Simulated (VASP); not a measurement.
Input:

```
FeIr3
1.0
    3.75170     0.00000     0.00000
    0.00000     3.75170     0.00000
    0.00000     0.00000     3.75170
Fe Ir
1 3
Direct
  0.00000   0.00000   0.00000
  0.00000   0.50000   0.50000
  0.50000   0.00000   0.50000
  0.50000   0.50000   0.00000
```

All values below come from PBEsol GGA, VASP's PBE PAW potentials (set 64) (plane waves; VASP 6.6.1). Run with 400 eV cut-off, 9×9×9 Γ-centred mesh, tetrahedra with Blöchl corrections, potentials Fe Ir.

The run has a spin-polarised start. For a metal the tetrahedron method with Blöchl corrections gives inexact stress and forces. Unless said otherwise, spin-orbit coupling is left out, though it shifts the bands of the heavy elements here.

### Question
What does the run give for the cell moment, energy per atom (σ→0), pressure, band gap (on the k-mesh) with the smallest direct gap where there is one?

### Answer

```yaml
band gap (on the k-mesh): none (metal, semimetal or under 0.01 eV)
cell_moment: 0.43 μB
energy per atom (σ→0): -9.617 eV/atom
pressure: -1.54 GPa
```

### Question
Give the moment on each site (PAW-sphere projection).

### Answer

| site | moment (μB) |
|---|---|
| Fe1 | 0.43 |
| Ir2 | 0.00 |
| Ir3 | 0.00 |
| Ir4 | 0.00 |

Only differences to runs with the same potentials and settings are physical.

The structure comes from a computed database's FeIr3 entry (Pm-3m); how it stands against other phases isn't given here. It was relaxed first, which changed the volume by -5 %.
